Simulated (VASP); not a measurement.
# Initial- and final-state core-level shifts of InAu15, part 2 of 3

Which atoms of InAu15 bind their core electrons more tightly, and does the hole change the order?

VASP 6.6.1, plane waves and PAW; the level of theory is named at each step.

So far. Step 2 (Relaxation): At PBEsol, with these data sets, the largest force is down to 0.047 eV/Å.

## (3) Initial state

Level of this step: PBEsol; plane waves and PAW (Au, In_d) (VASP).

The cell without a hole gives, with ICORELEVEL = 1, the Kohn-Sham core levels of the initial state.

Contents of INCAR:

```
SYSTEM = InAu15
PREC = Normal
ENCUT = 330
EDIFF = 1E-05
NELM = 120
ISMEAR = 0
SIGMA = 0.1
LREAL = Auto
ALGO = Fast
GGA = PS
NBANDS = 110
LORBIT = 11
LWAVE = .FALSE.
LCHARG = .FALSE.
KPAR = 8
ICORELEVEL = 1
ISIF = 0
```

Contents of POSCAR:

```
InAu15
1.0
   -8.4069412860      0.0000000000      0.0000000000
    6.3052059645     -6.3052059645      4.2034706430
    8.4069412860      8.4069412860      0.0000000000
Au In
15 1
Direct
    0.9976482494      0.4965326255      0.1246945308
    0.0023517506      0.5034673745      0.3753054692
    0.0023517506      0.5034673745      0.6270462814
    0.9976482494      0.4965326255      0.8729537186
    0.9993128043      0.0020181019      0.9996564021
    0.0000000000      0.0000000000      0.2500000000
    0.0006871957      0.9979818981      0.5003435979
    0.0000000000      0.0000000000      0.7500000000
    0.5000000000      0.5000000000      0.1255759750
    0.5000000000      0.5000000000      0.3744240250
    0.5000000000      0.5000000000      0.6225419497
    0.5000000000      0.5000000000      0.8774580503
    0.5000000000      0.0000000000      0.9982116282
    0.5000000000      0.0000000000      0.5017883718
    0.5000000000      0.0000000000      0.7500000000
    0.5000000000      0.0000000000      0.2500000000
```

Contents of KPOINTS:

```
Automatic mesh
0
Gamma
8 5 8
0 0 0
```

PAW data sets: Au and In_d (PBE family, release 64).

The run is started by

```bash
> mpirun -np 8 vasp_std
```

The log of the run:

```text
[banner, memory and clock lines left out]
running    8 mpi-ranks, on    1 nodes
 distrk:  each k-point on    1 cores,    8 groups
 distr:  one band on    1 cores,    1 groups

 POSCAR found type information on POSCAR AuIn
 POSCAR found :  2 types and      16 ions
 [... a notice as in an earlier step ...]

 [... a notice as in an earlier step ...]

 LDA part: xc-table for (Slater+PW92), standard interpolation
 POSCAR, INCAR and KPOINTS ok, starting setup
 FFT: planning ... GRIDC
 FFT: planning ... GRID_SOFT
 FFT: planning ... GRID
 WAVECAR not read
 entering main loop
       N       E                     dE             d eps       ncg     rms          rms(c)
DAV:   1     0.113796507536E+04    0.11380E+04   -0.65267E+04 20476   0.118E+03
DAV:   2     0.210780607863E+02   -0.11169E+04   -0.10459E+04 21340   0.312E+02
DAV:   3    -0.635210997129E+02   -0.84599E+02   -0.77687E+02 21732   0.879E+01
DAV:   4    -0.668653982673E+02   -0.33443E+01   -0.32868E+01 22644   0.181E+01
DAV:   5    -0.669700681985E+02   -0.10467E+00   -0.10439E+00 25732   0.338E+00    0.289E+01
RMM:   6    -0.619049967418E+02    0.50651E+01   -0.13693E+01 21137   0.118E+01    0.186E+01
RMM:   7    -0.616796961928E+02    0.22530E+00   -0.18818E+00 23458   0.444E+00    0.895E+00
RMM:   8    -0.616463692294E+02    0.33327E-01   -0.20892E-01 28621   0.223E+00    0.598E-01
RMM:   9    -0.616483668620E+02   -0.19976E-02   -0.65493E-02 28344   0.821E-01    0.219E-01
RMM:  10    -0.616490463777E+02   -0.67952E-03   -0.13722E-02 31929   0.430E-01    0.167E-01
RMM:  11    -0.616491446779E+02   -0.98300E-04   -0.18774E-03 28640   0.146E-01    0.931E-02
RMM:  12    -0.616491602139E+02   -0.15536E-04   -0.39007E-04 31972   0.653E-02    0.625E-02
RMM:  13    -0.616491504085E+02    0.98055E-05   -0.11524E-04 23841   0.356E-02    0.280E-02
RMM:  14    -0.616491507848E+02   -0.37635E-06   -0.22796E-05 13645   0.178E-02
   1 F= -.61649151E+02 E0= -.61634653E+02  d E =-.289960E-01
```

Elapsed: 8.7 min, on 8 MPI ranks of AMD EPYC 7R43, shared host; peak memory 7.6 GiB.

Parts of OUTCAR (step 3):

```text
 Found     93 irreducible k-points:

   k-points           NKPTS =     93   k-points in BZ     NKDIM =     93   number of bands    NBANDS=    110

   NELECT =     178.0000    total number of electrons

 the core state eigenenergies are
   1-  1s -80737.9092  2s -14234.1703  2p -12300.3831  3s  -3351.4966  3p  -2790.8686
       3d  -2193.1653  4s   -718.9918  4p   -535.2185  4d   -314.8919  4f    -70.2913
       5s    -97.2211  5p    -48.5208
   2-  1s -80737.9092  2s -14234.1703  2p -12300.3831  3s  -3351.4966  3p  -2790.8686
       3d  -2193.1653  4s   -718.9918  4p   -535.2185  4d   -314.8919  4f    -70.2913
       5s    -97.2211  5p    -48.5208
   3-  1s -80737.9092  2s -14234.1703  2p -12300.3831  3s  -3351.4966  3p  -2790.8686
       3d  -2193.1653  4s   -718.9918  4p   -535.2185  4d   -314.8919  4f    -70.2913
       5s    -97.2211  5p    -48.5208
   4-  1s -80737.9092  2s -14234.1703  2p -12300.3831  3s  -3351.4966  3p  -2790.8686
       3d  -2193.1653  4s   -718.9918  4p   -535.2185  4d   -314.8919  4f    -70.2913
       5s    -97.2211  5p    -48.5208
   5-  1s -80737.8827  2s -14234.1431  2p -12300.3559  3s  -3351.4702  3p  -2790.8422
       3d  -2193.1387  4s   -718.9665  4p   -535.1934  4d   -314.8669  4f    -70.2664
       5s    -97.1986  5p    -48.4996
   6-  1s -80737.7894  2s -14234.0477  2p -12300.2604  3s  -3351.3760  3p  -2790.7481
       3d  -2193.0442  4s   -718.8738  4p   -535.1008  4d   -314.7743  4f    -70.1740
       5s    -97.1088  5p    -48.4113
   7-  1s -80737.8827  2s -14234.1431  2p -12300.3559  3s  -3351.4702  3p  -2790.8422
       3d  -2193.1387  4s   -718.9665  4p   -535.1934  4d   -314.8669  4f    -70.2664
       5s    -97.1986  5p    -48.4996
   8-  1s -80737.7894  2s -14234.0477  2p -12300.2604  3s  -3351.3760  3p  -2790.7481
       3d  -2193.0442  4s   -718.8738  4p   -535.1008  4d   -314.7743  4f    -70.1740
       5s    -97.1088  5p    -48.4113
   9-  1s -80737.8219  2s -14234.0813  2p -12300.2941  3s  -3351.4085  3p  -2790.7805
       3d  -2193.0769  4s   -718.9046  4p   -535.1314  4d   -314.8048  4f    -70.2043
       5s    -97.1357  5p    -48.4362
  10-  1s -80737.8219  2s -14234.0813  2p -12300.2941  3s  -3351.4085  3p  -2790.7805
       3d  -2193.0769  4s   -718.9046  4p   -535.1314  4d   -314.8048  4f    -70.2043
       5s    -97.1357  5p    -48.4362
  11-  1s -80738.0048  2s -14234.2676  2p -12300.4803  3s  -3351.5932  3p  -2790.9652
       3d  -2193.2621  4s   -719.0876  4p   -535.3143  4d   -314.9877  4f    -70.3869
       5s    -97.3155  5p    -48.6145
  12-  1s -80738.0048  2s -14234.2676  2p -12300.4803  3s  -3351.5932  3p  -2790.9652
       3d  -2193.2621  4s   -719.0876  4p   -535.3143  4d   -314.9877  4f    -70.3869
       5s    -97.3155  5p    -48.6145
  13-  1s -80737.8906  2s -14234.1530  2p -12300.3657  3s  -3351.4802  3p  -2790.8523
       3d  -2193.1488  4s   -718.9770  4p   -535.2039  4d   -314.8776  4f    -70.2772
       5s    -97.2102  5p    -48.5112
[...]
16-  1s -27735.6348  2s  -4142.1120  2p  -3716.0973  3s   -776.0335  3p   -636.5881
       3d   -420.2584  4s   -107.2949  4p    -65.7646

 E-fermi :   8.2429

 k-point     1 :       0.0000    0.0000    0.0000
  band No.  band energies     occupation
    ...
     85       6.4950      2.00000
     86       7.1211      2.00000
     87       7.2679      2.00000
     88       7.4183      2.00000
     89       7.6725      2.00000
     90       8.9743      0.00000
     91       9.1012      0.00000
     92       9.7487      0.00000
     93       9.7951      0.00000
     94       9.8846      0.00000
    ...

 k-point     2 :       0.1250    0.0000    0.0000
  band No.  band energies     occupation
    ...
     87       7.3547      2.00000
     88       7.4634      2.00000
     89       7.5984      2.00000
     90       7.6184      2.00000
     91       7.6954      2.00000
     92       8.5636      0.00001
     93      10.5322      0.00000
     94      10.8580      0.00000
     95      10.9206      0.00000
     96      11.4852      0.00000
    ...

 POSITION                                       TOTAL-FORCE (eV/Angst)
 -----------------------------------------------------------------------------------
     -4.20813     -2.08244      2.08716        -0.009641     -0.033541      0.015722
      6.30987     -0.01929      2.11631         0.009641      0.033541     -0.015722
      8.42624      2.09708      2.11631        -0.033541     -0.009641     -0.015722
      2.08244      4.20813      2.08716         0.033541      0.009641      0.015722
      0.01561      8.39133      0.00848        -0.021426      0.021426     -0.036367
      2.10174      2.10174      0.00000        -0.000000     -0.000000      0.000000
     10.49306     -2.08612      4.19499         0.021426     -0.021426      0.036367
      6.30521      6.30521      0.00000        -0.000000     -0.000000      0.000000
      0.00484     -2.09689      2.10174         0.007735      0.007735     -0.000000
      2.09689     -0.00484      2.10174        -0.007735     -0.007735     -0.000000
      4.18281      2.08107      2.10174         0.020667      0.020667     -0.000000
      6.32587      4.22414      2.10174        -0.020667     -0.020667     -0.000000
      4.18844      8.39191      0.00000         0.027781      0.027781     -0.000000
      0.01503      4.21851      0.00000        -0.027781     -0.027781     -0.000000
      2.10174      6.30521      0.00000        -0.000000     -0.000000     -0.000000
     -2.10174      2.10174      0.00000        -0.000000     -0.000000     -0.000000
 -----------------------------------------------------------------------------------
    total drift:                                0.000000      0.000000     -0.000000

  FREE ENERGIE OF THE ION-ELECTRON SYSTEM (eV)
  ---------------------------------------------------
  free  energy   TOTEN  =       -61.6491507848 eV

  energy  without entropy=      -61.6201547486  energy(sigma->0) =      -61.63465277

 total charge
# of ion       s       p       d       tot
------------------------------------------
    1        0.520   0.306   8.736   9.562
    2        0.520   0.306   8.736   9.562
    3        0.520   0.306   8.736   9.562
    4        0.520   0.306   8.736   9.562
    5        0.519   0.302   8.740   9.561
    6        0.507   0.301   8.744   9.552
    7        0.519   0.302   8.740   9.561
    8        0.507   0.301   8.744   9.552
    9        0.511   0.306   8.739   9.555
   10        0.511   0.306   8.739   9.555
   11        0.528   0.307   8.734   9.569
   12        0.528   0.307   8.734   9.569
   13        0.527   0.305   8.738   9.570
   14        0.527   0.305   8.738   9.570
   15        0.519   0.304   8.740   9.562
   16        0.808   0.605   9.895  11.308
--------------------------------------------------
tot          8.592   5.175 140.969 154.735

[... 6 parts as in an earlier step ...]

[... 6 further parts left out ...]
```

These are scalar-relativistic Kohn-Sham levels of the ground state, with no core hole, so they are not binding energies.

This step gave:

| Quantity | Value |
| --- | --- |
| free energy (TOTEN) | -61.6492 eV |
| energy at zero smearing | -61.6347 eV |
| Fermi energy | 8.243 eV |

The two shallowest core shells; atoms whose shallowest level rounds to another's at 0.01 eV are left out. Core levels, by row:

| atom | shell | level below the Fermi level (eV) |
| --- | --- | --- |
| Au1 | 4f | 78.53 |
| Au1 | 5p | 56.76 |
| Au5 | 4f | 78.51 |
| Au5 | 5p | 56.74 |
| Au6 | 4f | 78.42 |
| Au6 | 5p | 56.65 |
| Au9 | 4f | 78.45 |
| Au9 | 5p | 56.68 |
| Au11 | 4f | 78.63 |
| Au11 | 5p | 56.86 |
| Au13 | 4f | 78.52 |
| Au13 | 5p | 56.75 |
| Au15 | 4f | 78.43 |
| Au15 | 5p | 56.67 |
| In16 | 4s | 115.5 |
| In16 | 4p | 74.01 |

## (4) Core hole, atom Au2

This step: final-state core hole with the electron kept at the Fermi level, PBEsol; plane waves and PAW (Au, Au, In_d) (VASP 6.6.1).

A core electron of Au2 (4f) is moved to the Fermi level; this atom comes first in POSCAR as a species of its own.

INCAR, as its differences from that of step 3:

```diff
@@ -11,3 +11,2 @@
 NBANDS = 110
-LORBIT = 11
 LWAVE = .FALSE.
@@ -15,3 +14,7 @@
 KPAR = 8
-ICORELEVEL = 1
+ICORELEVEL = 2
+CLNT = 1
+CLN = 4
+CLL = 3
+CLZ = 1
 ISIF = 0
```

POSCAR, as its differences from that of step 3:

```diff
@@ -5,7 +5,7 @@
     8.4069412860      8.4069412860      0.0000000000
-Au In
-15 1
+Au Au In
+1 14 1
 Direct
+    0.0023517506      0.5034673745      0.3753054692
     0.9976482494      0.4965326255      0.1246945308
-    0.0023517506      0.5034673745      0.3753054692
     0.0023517506      0.5034673745      0.6270462814
```

KPOINTS is that of step 3.

Potentials, in the order of the species: Au, Au and In_d (PBE family, release 64).

The run is started by

```bash
> mpirun -np 8 vasp_std
```

The log of the run:

```text
[banner, memory and clock lines left out]
running    8 mpi-ranks, on    1 nodes
 distrk:  each k-point on    1 cores,    8 groups
 distr:  one band on    1 cores,    1 groups

 POSCAR found type information on POSCAR AuAuIn
 POSCAR found :  3 types and      16 ions
 [... a notice as in an earlier step ...]

 [... a notice as in an earlier step ...]

 LDA part: xc-table for (Slater+PW92), standard interpolation
 POSCAR, INCAR and KPOINTS ok, starting setup
 FFT: planning ... GRIDC
 FFT: planning ... GRID_SOFT
 FFT: planning ... GRID
 WAVECAR not read
 entering main loop
       N       E                     dE             d eps       ncg     rms          rms(c)
DAV:   1     0.100850919956E+04    0.10085E+04   -0.65883E+04 35704   0.119E+03
DAV:   2    -0.122555663428E+03   -0.11311E+04   -0.10621E+04 37168   0.316E+02
DAV:   3    -0.208280546905E+03   -0.85725E+02   -0.79301E+02 37974   0.897E+01
DAV:   4    -0.211730873742E+03   -0.34503E+01   -0.33904E+01 39364   0.184E+01
DAV:   5    -0.211845082292E+03   -0.11421E+00   -0.11390E+00 45854   0.354E+00    0.586E+01
RMM:   6    -0.206530962273E+03    0.53141E+01   -0.15098E+01 36713   0.123E+01    0.254E+01
RMM:   7    -0.206290384373E+03    0.24058E+00   -0.16918E+00 43108   0.429E+00    0.965E+00
RMM:   8    -0.206254718605E+03    0.35666E-01   -0.23030E-01 49070   0.235E+00    0.622E-01
RMM:   9    -0.206256264738E+03   -0.15461E-02   -0.73944E-02 51689   0.851E-01    0.468E-01
RMM:  10    -0.206256210779E+03    0.53958E-04   -0.13591E-02 49075   0.445E-01    0.194E-01
RMM:  11    -0.206256326904E+03   -0.11612E-03   -0.25992E-03 55898   0.181E-01    0.956E-02
RMM:  12    -0.206256342681E+03   -0.15777E-04   -0.40142E-04 47883   0.677E-02    0.714E-02
RMM:  13    -0.206256342544E+03    0.13694E-06   -0.12729E-04 45400   0.356E-02    0.280E-02
RMM:  14    -0.206256341185E+03    0.13595E-05   -0.24528E-05 23454   0.192E-02
   1 F= -.20625634E+03 E0= -.20624378E+03  d E =-.251239E-01
```

It took 16 min on 8 MPI ranks; peak memory 12 GiB.

OUTCAR, selected parts (step 4):

```text
 Subroutine GETGRP returns: Found  1 space group operations
 (whereof  1 operations were pure point group operations)

The static configuration has the point symmetry C_1 .

 Found    162 irreducible k-points:

   k-points           NKPTS =    162   k-points in BZ     NKDIM =    162   number of bands    NBANDS=    110

   NELECT =     179.0000    total number of electrons

 the core state eigenenergies are
   1-  1s -80774.8648  2s -14271.4731  2p -12337.6308  3s  -3388.1660  3p  -2827.4348
       3d  -2230.0458  4s   -746.1284  4p   -561.0221  4d   -339.5649  4f    -93.8680
       5s   -106.4418  5p    -55.5905
   2-  1s -80737.8109  2s -14234.0741  2p -12300.2867  3s  -3351.4027  3p  -2790.7748
       3d  -2193.0712  4s   -718.9015  4p   -535.1287  4d   -314.8025  4f    -70.2025
       5s    -97.1394  5p    -48.4421
   3-  1s -80737.8139  2s -14234.0773  2p -12300.2899  3s  -3351.4055  3p  -2790.7776
       3d  -2193.0740  4s   -718.9038  4p   -535.1309  4d   -314.8047  4f    -70.2047
       5s    -97.1405  5p    -48.4427
   4-  1s -80737.7696  2s -14234.0314  2p -12300.2440  3s  -3351.3589  3p  -2790.7309
       3d  -2193.0274  4s   -718.8559  4p   -535.0829  4d   -314.7565  4f    -70.1562
       5s    -97.0897  5p    -48.3910
   5-  1s -80737.8724  2s -14234.1361  2p -12300.3487  3s  -3351.4650  3p  -2790.8371
       3d  -2193.1334  4s   -718.9643  4p   -535.1915  4d   -314.8653  4f    -70.2654
       5s    -97.2032  5p    -48.5064
   6-  1s -80737.6954  2s -14233.9539  2p -12300.1667  3s  -3351.2820  3p  -2790.6541
       3d  -2192.9503  4s   -718.7795  4p   -535.0064  4d   -314.6799  4f    -70.0796
       5s    -97.0136  5p    -48.3156
   7-  1s -80737.7847  2s -14234.0453  2p -12300.2580  3s  -3351.3723  3p  -2790.7444
       3d  -2193.0409  4s   -718.8685  4p   -535.0953  4d   -314.7688  4f    -70.1683
       5s    -97.1001  5p    -48.4009
   8-  1s -80737.7770  2s -14234.0383  2p -12300.2508  3s  -3351.3687  3p  -2790.7408
       3d  -2193.0368  4s   -718.8699  4p   -535.0973  4d   -314.7712  4f    -70.1716
       5s    -97.1129  5p    -48.4180
   9-  1s -80737.7463  2s -14234.0076  2p -12300.2202  3s  -3351.3364  3p  -2790.7085
       3d  -2193.0047  4s   -718.8352  4p   -535.0623  4d   -314.7360  4f    -70.1360
       5s    -97.0726  5p    -48.3752
  10-  1s -80737.7161  2s -14233.9761  2p -12300.1888  3s  -3351.3038  3p  -2790.6758
       3d  -2192.9722  4s   -718.8007  4p   -535.0276  4d   -314.7011  4f    -70.1007
       5s    -97.0335  5p    -48.3345
  11-  1s -80737.9320  2s -14234.1967  2p -12300.4093  3s  -3351.5236  3p  -2790.8956
       3d  -2193.1924  4s   -719.0200  4p   -535.2469  4d   -314.9206  4f    -70.3202
       5s    -97.2527  5p    -48.5532
  12-  1s -80737.8965  2s -14234.1597  2p -12300.3723  3s  -3351.4859  3p  -2790.8580
       3d  -2193.1547  4s   -718.9812  4p   -535.2080  4d   -314.8815  4f    -70.2809
       5s    -97.2112  5p    -48.5108
  13-  1s -80737.8247  2s -14234.0891  2p -12300.3017  3s  -3351.4172  3p  -2790.7892
       3d  -2193.0857  4s   -718.9153  4p   -535.1424  4d   -314.8162  4f    -70.2161
       5s    -97.1517  5p    -48.4536
[...]
16-  1s -27735.5367  2s  -4142.0187  2p  -3716.0036  3s   -775.9409  3p   -636.4955
       3d   -420.1660  4s   -107.2042  4p    -65.6742

 E-fermi :   8.3576

 k-point     1 :       0.0000    0.0000    0.0000
  band No.  band energies     occupation
    ...
     85       6.4936      2.00000
     86       7.1138      2.00000
     87       7.1967      2.00000
     88       7.4454      2.00000
     89       7.5150      2.00000
     90       8.8796      0.00000
     91       9.0975      0.00000
     92       9.4072      0.00000
     93       9.8080      0.00000
     94       9.8658      0.00000
    ...

 k-point     2 :       0.1250    0.0000    0.0000
  band No.  band energies     occupation
    ...
     87       7.2936      2.00000
     88       7.4619      2.00000
     89       7.5026      2.00000
     90       7.5478      2.00000
     91       7.5929      2.00000
     92       8.5020      0.04103
     93      10.4135      0.00000
     94      10.7746      0.00000
     95      10.8627      0.00000
     96      11.3684      0.00000
    ...

 POSITION                                       TOTAL-FORCE (eV/Angst)
 -----------------------------------------------------------------------------------
      6.30987     -0.01929      2.11631         0.009601     -0.148709      0.167570
     -4.20813     -2.08244      2.08716        -0.129524     -0.158574      0.013458
      8.42624      2.09708      2.11631         0.053456      0.090058     -0.016332
      2.08244      4.20813      2.08716         0.038661      0.005019      0.007483
      0.01561      8.39133      0.00848         0.080798      0.151258     -0.009904
      2.10174      2.10174      0.00000         0.010097      0.013076     -0.001140
     10.49306     -2.08612      4.19499         0.011275     -0.032487      0.029188
      6.30521      6.30521      0.00000        -0.120045     -0.116459      0.000870
      0.00484     -2.09689      2.10174         0.114428     -0.105065      0.007744
      2.09689     -0.00484      2.10174        -0.003678     -0.008796      0.004150
      4.18281      2.08107      2.10174        -0.075456      0.113421     -0.028009
      6.32587      4.22414      2.10174        -0.015118     -0.020224      0.000416
      4.18844      8.39191      0.00000        -0.063842      0.048644     -0.107507
      0.01503      4.21851      0.00000        -0.003010     -0.126980      0.118398
      2.10174      6.30521      0.00000         0.106095     -0.007260      0.115839
     -2.10174      2.10174      0.00000        -0.013738      0.303077     -0.302223
 -----------------------------------------------------------------------------------
    total drift:                               -0.000760      0.000469     -0.000649

  FREE ENERGIE OF THE ION-ELECTRON SYSTEM (eV)
  ---------------------------------------------------
  free  energy   TOTEN  =      -206.2563411846 eV

  energy  without entropy=     -206.2312173081  energy(sigma->0) =     -206.24377925

[... 4 parts as in an earlier step ...]

[... 6 further parts left out ...]
```

This run has no spin polarisation.

This step gave:

| Property | Result |
| --- | --- |
| free energy (TOTEN) | -206.2563 eV |
| energy at zero smearing | -206.2438 eV |
| Fermi energy | 8.358 eV |

This is the reference for holes on Au.

(Part 2 of 3 ends here.)

[Lines on the potential files, build, host, timing and source positions are cut from VASP's logs without a mark.]

[Logs are printed without paths, hosts, clocks, repeated set-up lines and the standing remarks that a program may print on its own settings, such as how far it seeks lower states.]

[Hosts, paths, dates, database ids (printed as entryN), source tags and the programs' standing remarks are cut or masked in the printed files.]
